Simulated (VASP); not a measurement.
A convergence study with VASP on Na (bcc): one setting is varied, all else stays as given below, so the limit is that of these other settings. The cell's lengths are 1 % over those of the tabulated start, so it is off equilibrium.

```xyz
1
Lattice="-2.1513 2.1513 2.1513 2.1513 -2.1513 2.1513 2.1513 2.1513 -2.1513" Properties=species:S:1:pos:R:3 pbc="T T T"
Na     0.0000     0.0000     0.0000
```

The numbers are results of PBE GGA, VASP's PBE PAW potentials (set 64) (plane waves; VASP), not measurements. The tightest run used: 1000 eV cut-off, 13×13×13 Γ-centred mesh, first-order Methfessel-Paxton smearing of 0.10 eV, potentials Na_pv.

The reference is ENCUT = 1000, which took about 30 core-seconds. Times come from single runs on busy shared machines, so they are rough: good to a factor of about 2.

Task: Of the settings ENCUT = 150; ENCUT = 200; ENCUT = 250; ENCUT = 300; ENCUT = 350; ENCUT = 400; ENCUT = 450; ENCUT = 500; ENCUT = 550; ENCUT = 600; ENCUT = 650; ENCUT = 700; ENCUT = 750; ENCUT = 800; ENCUT = 850; ENCUT = 1000, which is the lowest that keeps the difference from the reference in the stress, largest component (GPa) within 0.5 from there on, and what does it cost?

Result: ENCUT = 300; its cost over the reference is about 1/7.
| setting | difference in the stress, largest component (GPa) | cost over the reference |
|---|---|---|
| ENCUT = 150 | 137.09 | about 1/10 |
| ENCUT = 200 | 20.63 | about 1/8 |
| ENCUT = 250 | 2.39 | about 1/6 |
| ENCUT = 300 | 0.05 | about 1/7 |
| ENCUT = 350 | 0.09 | about 1/5 |
| ENCUT = 400 | 0.16 | about 1/7 |
| ENCUT = 450 | 0.10 | about 1/2 |
| ENCUT = 500 | 0.03 | about 1/3 |
| ENCUT = 550 | 0.00 | within a factor of 2 |
| ENCUT = 600 | 0.00 | about 1/3 |
| ENCUT = 650 | 0.01 | about 1/3 |
| ENCUT = 700 | 0.01 | about 1/3 |
| ENCUT = 750 | 0.01 | within a factor of 2 |
| ENCUT = 800 | 0.00 | within a factor of 2 |
| ENCUT = 850 | 0.00 | within a factor of 2 |
| ENCUT = 1000 | 0.00 | reference |

Left out are rungs that failed or repeat a setting and relaxations that didn't move; long series are thinned to 24 rows.

The compound is Na in the bcc structure. The cell was not relaxed at this level.
